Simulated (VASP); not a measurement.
# CBr₂ClF: screened Coulomb integrals of an active space by constrained RPA

CBr₂ClF, molecule in box, 5 atoms in the cell. PBE, constrained RPA for the effective Coulomb interaction; PAW potentials F_GW, C_GW, Cl_GW, Br_GW (PBE set).

Room added around the molecule (Å): 8; Target states: HOMO-1 to LUMO+1; Empty bands asked for: 357; Cutoff of the response function (eV): 80.

## Input

INCAR.step1:
```
ENCUT = 490 ; PREC = Accurate
ISMEAR = -1 ; SIGMA = 0.02
LASPH = T ; EDIFF = 1E-7
GGA = PE ; ALGO = Normal
NELM = 150 ; LWAVE = T
LCHARG = F
```

INCAR.step2, as INCAR.step1 but for:
```
- NELM = 150
+ NELM = 40
+ NELMIN = 12
+ NBANDS = 373
+ LOPTICS = T
```

INCAR.step3:
```
  ENCUT = 490
  PREC = Accurate
  ISMEAR = -1
  SIGMA = 0.02
  LASPH = True
  GGA = PE
  ALGO = CRPA
  NBANDS = 376
  ENCUTGW = 80
  PRECFOCK = Fast
  LOCALIZED_BASIS = BLOCH
  LWAVE = False
  LCHARG = False
  NCRPA_BANDS = 15 16 17 18
  NTARGET_STATES = 15 16 17 18
```

KPOINTS:
```
k-points
0
Gamma
  1 1 1
```

POSCAR:
```
CBr2ClF
1.0
   10.1600000000      0.0000000000      0.0000000000
    0.0000000000     10.6700000000      0.0000000000
    0.0000000000      0.0000000000     10.9600000000
F C Cl Br
1 1 1 2
Direct
    0.6064370100      0.3907357000      0.5258713500
    0.4937696800      0.4508200500      0.5053512700
    0.3935629900      0.4372680400      0.6348129500
    0.4094586600      0.3749531400      0.3651870500
    0.5337795200      0.6250468600      0.4727235300
```

Commands (each step's output is kept before the next begins):
```
cat potpaw_PBE.64/F_GW/POTCAR potpaw_PBE.64/C_GW/POTCAR potpaw_PBE.64/Cl_GW/POTCAR potpaw_PBE.64/Br_GW/POTCAR > POTCAR
cp INCAR.step1 INCAR
mpirun -np 4 vasp_std > vasp.out
cp INCAR.step2 INCAR
mpirun -np 4 vasp_std > vasp.out
cp INCAR.step3 INCAR
mpirun -np 4 vasp_std > vasp.out
```

## Result

- Screened Coulomb integral, mean over all pairs of target states (eV): 5.94
- Bare Coulomb integral, mean over all pairs (eV): 7.50
- Screened exchange between different states, mean (eV): 0.29
- Bare exchange between different states, mean (eV): 0.46

Target levels:

| Band | Energy (eV) | Occupation |
|---|---|---|
| 15 | -6.78 | 1.00 |
| 16 | -6.49 | 1.00 |
| 17 | -2.38 | 0.00 |
| 18 | -1.10 | 0.00 |

Screened density-density integrals (eV):

| Band | 15 | 16 | 17 | 18 |
|---|---|---|---|---|
| 15 | 6.46 | 6.01 | 5.75 | 5.62 |
| 16 | 6.01 | 6.54 | 5.78 | 5.62 |
| 17 | 5.75 | 5.78 | 6.27 | 5.94 |
| 18 | 5.62 | 5.62 | 5.94 | 6.32 |

Screened exchange integrals (eV):

| Band | 15 | 16 | 17 | 18 |
|---|---|---|---|---|
| 15 | 6.46 | 0.30 | 0.18 | 0.15 |
| 16 | 0.30 | 6.54 | 0.18 | 0.14 |
| 17 | 0.18 | 0.18 | 6.27 | 0.76 |
| 18 | 0.15 | 0.14 | 0.76 | 6.32 |

Bare density-density integrals (eV):

| Band | 15 | 16 | 17 | 18 |
|---|---|---|---|---|
| 15 | 8.15 | 7.59 | 7.07 | 6.85 |
| 16 | 7.59 | 8.29 | 7.09 | 6.82 |
| 17 | 7.07 | 7.09 | 8.18 | 7.90 |
| 18 | 6.85 | 6.82 | 7.90 | 8.66 |

VASP 6.6.1 took 168 s on 4 cores (Intel Xeon Platinum 8259CL @ 2.50GHz (Skylake/Cascade Lake)), a shared host.
